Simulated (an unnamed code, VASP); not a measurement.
# Y4Pb3 in VASP and in the unnamed code

File INCAR:

```
PREC     = Accurate       # precision mode
ENCUT    = 600            # plane-wave cutoff, eV
EDIFF    = 1E-6           # SCF threshold, eV
ISMEAR   = 0              # smearing method
SIGMA    = 0.1            # smearing width, eV
LREAL    = False          # projectors in reciprocal space
LASPH    = True           # aspherical terms in the spheres
NELM     = 100            # most SCF steps
ALGO     = Normal         # electronic algorithm
ISIF     = 3              # what is computed and relaxed
LWAVE    = False          # write WAVECAR
LCHARG   = False          # write CHGCAR
GGA      = PE             # functional
IBRION   = 2              # ionic algorithm
NSW      = 90             # ionic steps
EDIFFG   = -0.04          # ionic threshold
```

File KPOINTS:

```
Automatic mesh
0
Gamma
  4 4 4
```

The input POSCAR:

```
Y4Pb3
1.0
    5.3388190400      0.0000000000      0.0000000000
    0.0000000000      5.3388190400      0.0000000000
    0.0000000000      0.0000000000      5.3388190400
Y Pb
4 3
Direct
    0.5000000000      0.5000000000      0.5000000000
    0.5000000000      0.0000000000      0.0000000000
    0.0000000000      0.5000000000      0.0000000000
    0.0000000000      0.0000000000      0.5000000000
    0.5000000000      0.5000000000      0.0000000000
    0.0000000000      0.5000000000      0.5000000000
    0.5000000000      0.0000000000      0.5000000000
```

Input for the unnamed code:

```yaml
crystal:
  lattice:
    - [5.33881904, 0.0, 0.0]
    - [0.0, 5.33881904, 0.0]
    - [0.0, 0.0, 5.33881904]
  atoms:
    - { symbol: "Y", position: [0.5, 0.5, 0.5] }
    - { symbol: "Y", position: [0.5, 0.0, 0.0] }
    - { symbol: "Y", position: [0.0, 0.5, 0.0] }
    - { symbol: "Y", position: [0.0, 0.0, 0.5] }
    - { symbol: Pb, position: [0.5, 0.5, 0.0] }
    - { symbol: Pb, position: [0.0, 0.5, 0.5] }
    - { symbol: Pb, position: [0.5, 0.0, 0.5] }
basis:
  ecutwfc: 420
kpoints:
  mp_grid: { grid: [4, 4, 4] }
hamiltonian:
  xc: pbe
scf:
  occupations: { method: gaussian, width: 0.1 }
  lower_state_search: "off"
output:
  forces: true
  stress: true
  eigenvalues: true
relax:
  adjacent_minimum: "off"
  f_tol: 0.04
  max_steps: 70
  cell: { stress_tol: 0.4 }
```

Change from the starting cell: species swapped into the W3N4 type (Pm-3m, No. 221).

Alike in both runs: task relaxation of cell and atoms; functional PBE; k mesh 4 × 4 × 4; occupations gaussian, width 0.1 eV; no spin polarisation.

|  | VASP | unnamed code |
| --- | --- | --- |
| version | VASP 6.6.1 | unnamed code |
| potentials or method | VASP PAW PBE potentials, release 64 (Y_sv, Pb_d) | scalar-relativistic, plane waves, PAW |
| plane-wave cutoff (eV) | 600 | 420 |
| valence electrons in the cell | 86 | 86 |

VASP gave:

```
gap on the k mesh at the Fermi level, each at its own relaxed structure (eV) : none
relaxed volume (Å³/atom)                                                     : 34.23
relaxed cell length with the largest relative difference (Å)                 : 6.211
energy change over the relaxation (meV/atom)                                 : -1460
```

Problem. Estimate the unnamed code's values.

Solution. gap on the k mesh at the Fermi level, each at its own relaxed structure (eV): none; relaxed volume (Å³/atom): 33.99; relaxed cell length with the largest relative difference (Å): 6.196; energy change over the relaxation (meV/atom): -1467.

A gap of «none» marks a metal or a gap that the smearing closes.

Caveats: the volume moved by over 15 % (VASP). Spin-orbit coupling is left out, which matters for the levels of Pb.

Cost of the runs:

- unnamed code: 21 s of wall time on 1 thread of an Intel Xeon 6975P-C (Granite Rapids), started by `dft run input.yaml --threads 1 --pin off --max-ram 2048MiB --backend cpu --events-out ev --progress --plain --runs-dir out`.

Each time is that of a single run on a shared host, so it is rough. The unnamed code's time covers its whole relaxation, of 6 steps. The unnamed code was a development build.
